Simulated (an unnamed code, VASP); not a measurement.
# CoS2 (1T CoS2 monolayer): VASP beside the unnamed code, part 2 of 3

Aim: how closely do two programs agree when they are given the same cell, functional and k mesh? Of the first pair: The structure shown is the start of the unnamed-code relaxation below; VASP solves that cell, so the two are compared at the walk's first step.

VASP 6.6.1 and the unnamed code.

So far: Starting point; the unnamed code: relaxation, PBE, DFT+U.

## 3. VASP: single point, PBE, DFT+U, start cell, pair 1

Level of this step: PBE, DFT+U (Co d 3.5 eV), zero-moment start; plane waves and PAW (Co, S) (VASP).

The same cell, functional, mesh and smearing now go to VASP, with its own data sets.

Lines of VASP's logs that name or quote its potential files are left out.

File INCAR:

```
SYSTEM = CoS2
PREC = Accurate
ENCUT = 520
EDIFF = 1E-06
NELM = 200
ISMEAR = -1
SIGMA = 0.05
LREAL = .FALSE.
ALGO = Normal
GGA = PE
NBANDS = 18
ISPIN = 2
MAGMOM = -0 0 0
LDAU = .TRUE.
LDAUTYPE = 2
LDAUL = 2 -1
LDAUU = 3.5 0
LDAUJ = 0 0
LDAUPRINT = 1
LASPH = .TRUE.
LMAXMIX = 4
LORBIT = 11
LWAVE = .FALSE.
LCHARG = .FALSE.
ISIF = 2
GGA_COMPAT = .FALSE.
```

File POSCAR:

```
CoS2
1.0
    3.1693200000      0.0000000000      0.0000000000
   -1.5846600000      2.7447120000      0.0000000000
    0.0000000000      0.0000000000     15.6700000000
Co S
1 2
Direct
    0.0000000000      0.0000000000      0.5000000000
    0.3333333333      0.6666666667      0.5850599234
    0.6666666667      0.3333333333      0.4149400766
```

File KPOINTS:

```
Automatic mesh
0
Gamma
6 6 1
0 0 0
```

The projector-augmented-wave data sets are Co and S (PBE family, release 64).

The run is started by

```
> mpirun -np 1 vasp_std
```

Numbers of over 12 decimals in the logs are rounded to 6 here.

The log of the run:

```text
[banner, memory and clock lines left out]
running    1 mpi-ranks, on    1 nodes
 distrk:  each k-point on    1 cores,    1 groups
 distr:  one band on    1 cores,    1 groups

 POSCAR found type information on POSCAR CoS
 POSCAR found :  2 types and       3 ions
 LDA part: xc-table for (Slater+PW92), standard interpolation
 POSCAR, INCAR and KPOINTS ok, starting setup
 FFT: planning ... GRIDC
 FFT: planning ... GRID_SOFT
 FFT: planning ... GRID
 WAVECAR not read
 entering main loop
       N       E                     dE             d eps       ncg     rms          rms(c)
DAV:   1     0.153455108527E+03    0.15346E+03   -0.82333E+03   504   0.939E+02
DAV:   2     0.324126636848E+01   -0.15021E+03   -0.14196E+03   604   0.218E+02
DAV:   3    -0.137362829663E+02   -0.16978E+02   -0.16597E+02   614   0.804E+01
DAV:   4    -0.142344988789E+02   -0.49822E+00   -0.49472E+00   696   0.159E+01
DAV:   5    -0.142463864715E+02   -0.11888E-01   -0.11878E-01   736   0.217E+00    0.178E+01
DAV:   6    -0.227681424484E+02   -0.85218E+01   -0.36623E+01   538   0.120E+02    0.294E+01
DAV:   7    -0.132757260233E+02    0.94924E+01   -0.13849E+01   646   0.790E+01    0.756E+00
DAV:   8    -0.132354460983E+02    0.40280E-01   -0.39335E+00   762   0.330E+01    0.542E+00
DAV:   9    -0.131826246709E+02    0.52821E-01   -0.72462E-01   620   0.134E+01    0.136E+00
DAV:  10    -0.131838506878E+02   -0.12260E-02   -0.66534E-02   798   0.298E+00    0.818E-01
DAV:  11    -0.131940893179E+02   -0.10239E-01   -0.27556E-02   738   0.207E+00    0.422E-01
DAV:  12    -0.131942145001E+02   -0.12518E-03   -0.48347E-03   570   0.724E-01    0.197E-01
DAV:  13    -0.131941865087E+02    0.27991E-04   -0.13469E-04   744   0.114E-01    0.994E-02
DAV:  14    -0.131941936813E+02   -0.71726E-05   -0.17884E-04   692   0.148E-01    0.384E-02
DAV:  15    -0.131942335264E+02   -0.39845E-04   -0.32864E-05   610   0.762E-02    0.120E-02
DAV:  16    -0.131942587166E+02   -0.25190E-04   -0.96269E-06   570   0.248E-02    0.157E-02
DAV:  17    -0.131942865712E+02   -0.27855E-04   -0.60429E-06   580   0.250E-02    0.843E-03
DAV:  18    -0.131943252978E+02   -0.38727E-04   -0.71994E-06   576   0.118E-02    0.749E-03
DAV:  19    -0.131943442625E+02   -0.18965E-04   -0.73576E-07   500   0.546E-03    0.322E-03
DAV:  20    -0.131943780017E+02   -0.33739E-04   -0.10114E-06   456   0.607E-03    0.256E-03
DAV:  21    -0.131943929757E+02   -0.14974E-04   -0.33221E-07   480   0.342E-03    0.202E-03
DAV:  22    -0.131943989787E+02   -0.60030E-05   -0.17824E-07   468   0.308E-03    0.501E-04
DAV:  23    -0.131944006648E+02   -0.16861E-05   -0.46353E-08   480   0.154E-03    0.567E-04
DAV:  24    -0.131944012136E+02   -0.54880E-06   -0.98579E-09   456   0.574E-04
   1 F= -.13194401E+02 E0= -.13183075E+02  d E =-.226526E-01  mag=    -0.0000
```

From OUTCAR (step 3):

```text
ion  position               nearest neighbor table
   1  0.000  0.000  0.500-   2 2.26   3 2.26   3 2.26   2 2.26   3 2.26   2 2.26
   2  0.333  0.667  0.585-   1 2.26   1 2.26   1 2.26
   3  0.667  0.333  0.415-   1 2.26   1 2.26   1 2.26

  LATTYP: Found a hexagonal cell.
 ALAT       =     3.1693200000
 C/A-ratio  =     4.9442782679

 Subroutine GETGRP returns: Found 12 space group operations
 (whereof 12 operations were pure point group operations)

The static configuration has the point symmetry D_3d.

 Found      7 irreducible k-points:

   k-points           NKPTS =      7   k-points in BZ     NKDIM =      7   number of bands    NBANDS=     18

   dimension x,y,z NGX =    24 NGY =   24 NGZ =  120
   dimension x,y,z NGXF=    48 NGYF=   48 NGZF=  240

   ENCUT  =  520.0 eV  38.22 Ry    6.18 a.u.   5.89  5.89 29.14*2*pi/ulx,y,z

   NELECT =      21.0000    total number of electrons

 k-points in reciprocal lattice and weights: Automatic mesh
   0.00000000  0.00000000  0.00000000       0.028
   0.16666667  0.00000000  0.00000000       0.167
   0.33333333 -0.00000000  0.00000000       0.167
   0.50000000  0.00000000  0.00000000       0.083
   0.16666667  0.16666667  0.00000000       0.167
   0.33333333  0.16666667  0.00000000       0.333
   0.33333333  0.33333333  0.00000000       0.056

atom =   1  type =  1  l = 2

 onsite density matrix

spin component  1

  0.7860 -0.0000  0.0000  0.1751 -0.0000
 -0.0000  0.6287  0.0000 -0.0000  0.1751
  0.0000  0.0000  0.9216 -0.0000  0.0000
  0.1751 -0.0000 -0.0000  0.6287 -0.0000
 -0.0000  0.1751  0.0000 -0.0000  0.7860

spin component  2

 occupancies and eigenvectors

  o =  0.5154  v =  0.0000  0.0000  0.0000  0.0000  0.0000  0.5432  0.0000 -0.0000 -0.8396  0.0000      0.0000  0.0000  0.0000  0.0000  0.0000  0.0000  0.0000  0.0000  0.0000  0.0000
  o =  0.5154  v =  0.0000  0.0000  0.0000  0.0000  0.0000  0.0000 -0.8396 -0.0000  0.0000  0.5432      0.0000  0.0000  0.0000  0.0000  0.0000  0.0000  0.0000  0.0000  0.0000  0.0000
  o =  0.5154  v =  0.5432  0.0000 -0.0000 -0.8396  0.0000  0.0000  0.0000  0.0000  0.0000  0.0000      0.0000  0.0000  0.0000  0.0000  0.0000  0.0000  0.0000  0.0000  0.0000  0.0000
  o =  0.5154  v =  0.0000 -0.8396 -0.0000  0.0000  0.5432  0.0000  0.0000  0.0000  0.0000  0.0000      0.0000  0.0000  0.0000  0.0000  0.0000  0.0000  0.0000  0.0000  0.0000  0.0000
  o =  0.8993  v = -0.8396  0.0000 -0.0000 -0.5432  0.0000  0.0000  0.0000  0.0000  0.0000  0.0000      0.0000  0.0000  0.0000  0.0000  0.0000  0.0000  0.0000  0.0000  0.0000  0.0000
  o =  0.8993  v =  0.0000 -0.5432  0.0000 -0.0000 -0.8396  0.0000  0.0000  0.0000  0.0000  0.0000      0.0000  0.0000  0.0000  0.0000  0.0000  0.0000  0.0000  0.0000  0.0000  0.0000
  o =  0.8993  v =  0.0000  0.0000  0.0000  0.0000  0.0000 -0.8396  0.0000 -0.0000 -0.5432  0.0000      0.0000  0.0000  0.0000  0.0000  0.0000  0.0000  0.0000  0.0000  0.0000  0.0000
  o =  0.8993  v =  0.0000  0.0000  0.0000  0.0000  0.0000  0.0000 -0.5432  0.0000 -0.0000 -0.8396      0.0000  0.0000  0.0000  0.0000  0.0000  0.0000  0.0000  0.0000  0.0000  0.0000
  o =  0.9216  v =  0.0000 -0.0000 -1.0000  0.0000 -0.0000  0.0000  0.0000  0.0000  0.0000  0.0000      0.0000  0.0000  0.0000  0.0000  0.0000  0.0000  0.0000  0.0000  0.0000  0.0000
  o =  0.9216  v =  0.0000  0.0000  0.0000  0.0000  0.0000  0.0000 -0.0000 -1.0000  0.0000 -0.0000      0.0000  0.0000  0.0000  0.0000  0.0000  0.0000  0.0000  0.0000  0.0000  0.0000

 average (electrostatic) potential at core
       1 -89.6015       2 -93.3412       3 -93.3412

 E-fermi :  -1.9960

 spin component 1
 k-point     1 :       0.0000    0.0000    0.0000
  band No.  band energies     occupation
    ...
      5      -4.9277      1.00000
      6      -3.6435      1.00000
      7      -3.6435      1.00000
      8      -3.1620      1.00000
      9      -3.0376      1.00000
     10      -0.9663      0.00000
     11      -0.9663      0.00000
     12       1.1389      0.00000
     13       1.1389      0.00000
     14       3.5409      0.00000
    ...

 k-point     2 :       0.1667    0.0000    0.0000
  band No.  band energies     occupation
    ...
      5      -4.7457      1.00000
      6      -4.2363      1.00000
      7      -3.9136      1.00000
      8      -3.3748      1.00000
      9      -2.5559      0.99999
     10      -1.9237      0.19082
     11      -1.2414      0.00000
     12       0.0555      0.00000
     13       0.9003      0.00000
     14       4.0943      0.00000
    ...

 k-point     3 :       0.3333   -0.0000    0.0000
  band No.  band energies     occupation
    ...
      7      -3.9202      1.00000
      8      -3.6615      1.00000
      9      -3.1782      1.00000
     10      -2.5467      0.99998
     11      -2.1079      0.90361
     12       0.1971      0.00000
     13       0.7449      0.00000
     14       4.6781      0.00000
     15       5.7210      0.00000
     16       5.7286      0.00000
    ...

 k-point     4 :       0.5000    0.0000    0.0000
  band No.  band energies     occupation
    ...
      7      -3.7413      1.00000
      8      -3.4746      1.00000
      9      -3.1929      1.00000
     10      -3.0331      1.00000
     11      -2.9120      1.00000
     12       0.6633      0.00000
     13       0.7235      0.00000
     14       4.2778      0.00000
     15       5.3533      0.00000
     16       6.1222      0.00000
    ...

 k-point     5 :       0.1667    0.1667    0.0000
  band No.  band energies     occupation
    ...
      6      -4.6511      1.00000
      7      -4.4653      1.00000
      8      -3.4570      1.00000
      9      -2.8478      1.00000
     10      -2.4279      0.99982
     11      -1.9381      0.23930
     12      -0.1061      0.00000
     13       0.3970      0.00000
     14       5.1214      0.00000
     15       5.1934      0.00000
    ...

 k-point     6 :       0.3333    0.1667    0.0000
  band No.  band energies     occupation
    ...
      7      -4.5383      1.00000
      8      -3.8181      1.00000
      9      -3.0800      1.00000
     10      -3.0512      1.00000
     11      -2.4499      0.99989
     12      -0.2017      0.00000
     13       0.6048      0.00000
     14       5.0948      0.00000
     15       6.1316      0.00000
     16       7.1360      0.00000
    ...

  Total       -0.7630086     -0.7630088     -1.1762410      0.0000000      0.0000000      0.0000000
  in kB       -8.9682590     -8.9682614    -13.8253149      0.0000000      0.0000000      0.0000000
  external PRESSURE =     -10.5872785 kB  Pullay stress =       0.0000000 kB

  energy-cutoff  :      520.00
  volume of cell :      136.31
      direct lattice vectors                 reciprocal lattice vectors
     3.169320000  0.000000000  0.000000000     0.315525097  0.182168475  0.000000000
    -1.584660000  2.744712000  0.000000000     0.000000000  0.364336950  0.000000000
     0.000000000  0.000000000 15.670000000     0.000000000  0.000000000  0.063816209

 POSITION                                       TOTAL-FORCE (eV/Angst)
 -----------------------------------------------------------------------------------
      0.00000      0.00000      7.83500        -0.000000     -0.000000      0.000000
     -0.00000      1.82981      9.16789         0.000000     -0.000000     -0.434885
      1.58466      0.91490      6.50211        -0.000000      0.000000      0.434885
 -----------------------------------------------------------------------------------
    total drift:                               -0.000000     -0.000000      0.000000

  FREE ENERGIE OF THE ION-ELECTRON SYSTEM (eV)
  ---------------------------------------------------
  free  energy   TOTEN  =       -13.1944012136 eV

  energy  without entropy=      -13.1717486601  energy(sigma->0) =      -13.18307494

 total charge
# of ion       s       p       d       tot
------------------------------------------
    1        0.434   0.576   7.468   8.477
    2        1.371   2.258   0.000   3.629
    3        1.371   2.258   0.000   3.629
--------------------------------------------------
tot          3.176   5.093   7.468  15.736

 magnetization (x)
# of ion       s       p       d       tot
------------------------------------------
    1        0.000  -0.000  -0.000  -0.000
    2       -0.000  -0.000   0.000  -0.000
    3       -0.000  -0.000   0.000  -0.000
--------------------------------------------------
tot         -0.000  -0.000  -0.000  -0.000

[... 5 further parts left out ...]
```

This run allows spin, but its moments start at zero, where symmetry between the spins tends to hold them, although Co can carry a moment. Its electron count is odd, so without a moment it is a metal by construction.

## 4. Comparison

Known differences besides the potentials themselves: U acts on the PAW sphere in VASP and on atomic orbitals in the unnamed code, so only states and trends compare; the data sets hold 29 valence electrons in the unnamed code (on its PAW soft_1 files) and 21 in VASP; the cutoff is 420 eV in the unnamed code and 520 eV in VASP. Total energies have different zeros and are not compared.

Forces (eV/Å; atoms numbered as in POSCAR):

```
atom       unnamed x, y, z          VASP x, y, z
 Co1   0.000, 0.000, 0.000   0.000, 0.000, 0.000
  S2  0.000, 0.000, -0.328  0.000, 0.000, -0.435
  S3   0.000, 0.000, 0.328   0.000, 0.000, 0.435
```

The forces differ by 50 meV/Å r.m.s., which is 24.6 % of the r.m.s. force of 0.205 eV/Å (both taken over all components). Moments aren't recorded for both runs of this pair, so they may hold unlike magnetic states. Where the cell holds vacuum, a pressure given here is an average over it and none of the material.

## 5. The unnamed code: relaxation, PBE, DFT+U

This run makes the geometry at which the two programs are then compared.

The structure compared here is the end of the unnamed-code relaxation.

This is the run of step 2 again, met here at its other cell.

## 6. VASP: single point, PBE, DFT+U, cell relaxed in part, pair 2

The same cell, functional, mesh and smearing now go to VASP, with its own data sets.

INCAR: that of step 3 with these lines changed.

```diff
@@ -2,3 +2,3 @@
 PREC = Accurate
-ENCUT = 520
+ENCUT = 600
 EDIFF = 1E-06
```

File POSCAR:

```
CoS2
1.0
    3.1934865025      0.0000000000      0.0000000000
   -1.5967432512      2.7656404378      0.0000000000
    0.0000000000      0.0000000000     15.6700000000
Co S
1 2
Direct
    0.0000000000      0.0000000000      0.5000000000
    0.3333333333      0.6666666667      0.5820570996
    0.6666666667      0.3333333333      0.4179429004
```

KPOINTS is that of step 3.

The run is started by

```
> mpirun -np 1 vasp_std
```

The log of the run:

```text
[... set-up lines as in an earlier step ...]
 entering main loop
       N       E                     dE             d eps       ncg     rms          rms(c)
DAV:   1     0.157936333358E+03    0.15794E+03   -0.86900E+03   504   0.104E+03
DAV:   2     0.504358693328E+01   -0.15289E+03   -0.14451E+03   606   0.224E+02
DAV:   3    -0.137483568197E+02   -0.18792E+02   -0.18343E+02   614   0.867E+01
DAV:   4    -0.143066611300E+02   -0.55830E+00   -0.55533E+00   668   0.168E+01
[...]
DAV:  22    -0.132112390751E+02   -0.42563E-05   -0.10769E-07   456   0.277E-03    0.652E-04
DAV:  23    -0.132112405623E+02   -0.14872E-05   -0.44925E-08   472   0.132E-03    0.400E-04
DAV:  24    -0.132112407840E+02   -0.22169E-06   -0.53094E-09   444   0.457E-04
   1 F= -.13211241E+02 E0= -.13202737E+02  d E =-.170084E-01  mag=    -0.0000
```

From OUTCAR (step 6):

```text
  Total       -0.5107891     -0.5107891     -0.3121203     -0.0000000      0.0000000      0.0000000
  in kB       -5.9131980     -5.9131980     -3.6132902     -0.0000000      0.0000000      0.0000000
  external PRESSURE =      -5.1465621 kB  Pullay stress =       0.0000000 kB

 POSITION                                       TOTAL-FORCE (eV/Angst)
 -----------------------------------------------------------------------------------
      0.00000      0.00000      7.83500        -0.000000      0.000000      0.000000
     -0.00000      1.84376      9.12083         0.000000      0.000000     -0.116267
      1.59674      0.92188      6.54917         0.000000     -0.000000      0.116267
 -----------------------------------------------------------------------------------
    total drift:                                0.000000      0.000000      0.000000

  FREE ENERGIE OF THE ION-ELECTRON SYSTEM (eV)
  ---------------------------------------------------
  free  energy   TOTEN  =       -13.2112407840 eV

  energy  without entropy=      -13.1942324319  energy(sigma->0) =      -13.20273661

 magnetization (x)
# of ion       s       p       d       tot
------------------------------------------
    1       -0.000  -0.000  -0.000  -0.000
    2       -0.000  -0.000   0.000  -0.000
    3       -0.000  -0.000   0.000  -0.000
--------------------------------------------------
tot         -0.000  -0.000  -0.000  -0.000

[... 1 part as in an earlier step ...]

[... 2 further parts left out ...]
[key lines of the parts left out:]
E-fermi :  -2.0916
```

## 7. Comparison

What differs besides the data sets and the points named for the pairs above, as far as they apply: the data sets hold 29 valence electrons in the unnamed code (on its PAW soft_1 files) and 21 in VASP; the cutoff is 420 eV in the unnamed code and 600 eV in VASP; the unnamed code's pressure holds a Pulay correction, VASP's none. Total energies have different zeros and are not compared.

The two programs side by side:

```csv
quantity,unnamed code,VASP,difference
pressure (GPa),0.01,-0.51,+0.52
```

Forces (eV/Å; atoms numbered as in POSCAR):

```csv
atom,"unnamed code x, y, z","VASP x, y, z"
Co1,"0.000, 0.000, 0.000","0.000, 0.000, 0.000"
S2,"0.000, 0.000, 0.004","0.000, 0.000, -0.116"
S3,"0.000, 0.000, -0.004","0.000, 0.000, 0.116"
```

The forces differ by 56 meV/Å r.m.s., where the r.m.s. force is 0.002 eV/Å in the unnamed code and 0.055 eV/Å in VASP: the atoms lie near their places of rest in the unnamed code, so a percentage would say little (all taken over all components). Where the cell holds vacuum, a pressure given here is an average over it and none of the material.

(Part 2 of 3 ends here.)

[Lines on the potential files, build, host, timing and source positions are cut from VASP's logs without a mark.]

[Logs are printed without paths, hosts, clocks, repeated set-up lines and the standing remarks that a program may print on its own settings, such as how far it seeks lower states.]

[Hosts, paths, dates, database ids (printed as entryN), source tags and the programs' standing remarks are cut or masked in the printed files.]

[VASP runs that did not converge can be left out without a line of their own.]
